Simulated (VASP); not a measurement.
OSZICAR of a VASP run on Bi$_{2}$S$_{3}$ (space group Pnma):

OSZICAR:
```
       N       E                     dE             d eps       ncg     rms          rms(c)
DAV:   1     0.177026075080E+04    0.17703E+04   -0.67613E+04  4712   0.121E+03
DAV:   2     0.160765811761E+03   -0.16095E+04   -0.15553E+04  5040   0.376E+02
DAV:   3    -0.791058225397E+02   -0.23987E+03   -0.23233E+03  5581   0.170E+02
DAV:   4    -0.930163484857E+02   -0.13911E+02   -0.13712E+02  5256   0.415E+01
DAV:   5    -0.938669849604E+02   -0.85064E+00   -0.84819E+00  6600   0.903E+00    0.158E+01
DAV:   6    -0.872925238234E+02    0.65745E+01   -0.15036E+01  5960   0.113E+01    0.113E+01
DAV:   7    -0.874292617581E+02   -0.13674E+00   -0.29250E+00  5480   0.340E+00    0.658E+00
DAV:   8    -0.874455875211E+02   -0.16326E-01   -0.28563E-01  5848   0.229E+00    0.752E-01
DAV:   9    -0.874346783418E+02    0.10909E-01   -0.56050E-02  5968   0.896E-01    0.501E-01
DAV:  10    -0.874362939900E+02   -0.16156E-02   -0.10327E-02  5872   0.261E-01    0.238E-01
DAV:  11    -0.874371904567E+02   -0.89647E-03   -0.83253E-04  5776   0.889E-02    0.119E-01
DAV:  12    -0.874375132257E+02   -0.32277E-03   -0.45943E-04  5056   0.655E-02    0.363E-02
DAV:  13    -0.874375659181E+02   -0.52692E-04   -0.10111E-04  5656   0.302E-02    0.271E-02
DAV:  14    -0.874375765157E+02   -0.10598E-04   -0.13965E-05  4384   0.102E-02    0.114E-02
DAV:  15    -0.874375820431E+02   -0.55274E-05   -0.10275E-05  4248   0.103E-02    0.645E-03
DAV:  16    -0.874375826257E+02   -0.58262E-06   -0.15300E-06  3672   0.456E-03
   1 F= -.87437583E+02 E0= -.87437582E+02  d E =-.264557E-06
```

Question: Which electronic solver shows in the log?

Answer: It is blocked Davidson (ALGO = Normal, or the opening steps of other solvers). The INCAR had ALGO = Normal.

Question: Can the final energy be trusted as converged?

Answer: Self-consistency was reached, which alone doesn't show convergence with cutoff or k-mesh. It stopped with EDIFF = 1E-6, NELM = 100 (PBE GGA, plane waves, VASP's PBE PAW potentials (set 64)).

The structure comes from a computed database's Bi2S3 entry. The cell was not relaxed at this level. The run is one of a series of settings (KPOINTS 3×8×3 Γ-centred mesh against the base run), some of them coarse on purpose.
